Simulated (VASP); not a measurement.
Here is the system:

```yaml
crystal:
  lattice:
    - [4.72006, 0.00000, 0.00000]
    - [0.00000, 4.72006, 0.00000]
    - [0.00000, 0.00000, 3.14009]
  atoms:
    - { symbol: Zn, position: [0.00000, 0.00000, 0.00000] }
    - { symbol: Zn, position: [0.50000, 0.50000, 0.50000] }
    - { symbol: F, position: [0.30359, 0.30359, 0.00000] }
    - { symbol: F, position: [0.80359, 0.19641, 0.50000] }
    - { symbol: F, position: [0.19641, 0.80359, 0.50000] }
    - { symbol: F, position: [0.69641, 0.69641, 0.00000] }
```

Level of theory: PBEsol GGA, VASP's PBE PAW potentials (set 64) (plane waves; VASP 6.6.1). Run with 600 eV cut-off, 8×8×10 Γ-centred mesh, Gaussian smearing of 0.050 eV, potentials Zn F.

Each row applies one change to this cell, which was relaxed at other settings and keeps the small stress of the first row; at a fixed cut-off the stress holds a Pulay part, so it need not integrate to ΔE exactly. Stress is in GPa, positive when the cell is compressed; gaps are those on the k-mesh, and 0.00 means metallic.

| change | ΔE (meV/atom) | σxx | σyy | σzz | largest shear component, with its sign (GPa) | largest force (eV/Å) | gap (eV) |
|---|---|---|---|---|---|---|---|
| none | 0.0 | -0.15 | -0.15 | -0.24 | 0.00 | 0.010 | 3.35 |
| shear strain γ_xy = +1.5 % with the ions relaxed | 0.7 | -0.08 | -0.08 | -0.17 | -1.23 | 0.005 | 3.35 |
| shear strain γ_xy = -1.5 % with the ions relaxed | 0.7 | -0.08 | -0.08 | -0.17 | 1.23 | 0.005 | 3.35 |
| shear strain γ_xy = -2.0 % with the ions relaxed | 1.2 | -0.06 | -0.06 | -0.14 | 1.65 | 0.001 | 3.35 |
| shear strain γ_xy = +2.5 % with the ions relaxed | 1.9 | -0.03 | -0.03 | -0.11 | -2.06 | 0.001 | 3.35 |
| shear strain γ_xy = -2.5 % with the ions relaxed | 1.9 | -0.03 | -0.03 | -0.11 | 2.06 | 0.001 | 3.35 |

Failed runs are left out, and for metals the shear rows, which the mesh's noise covers.

The compound is ZnF2 in the rutile structure.
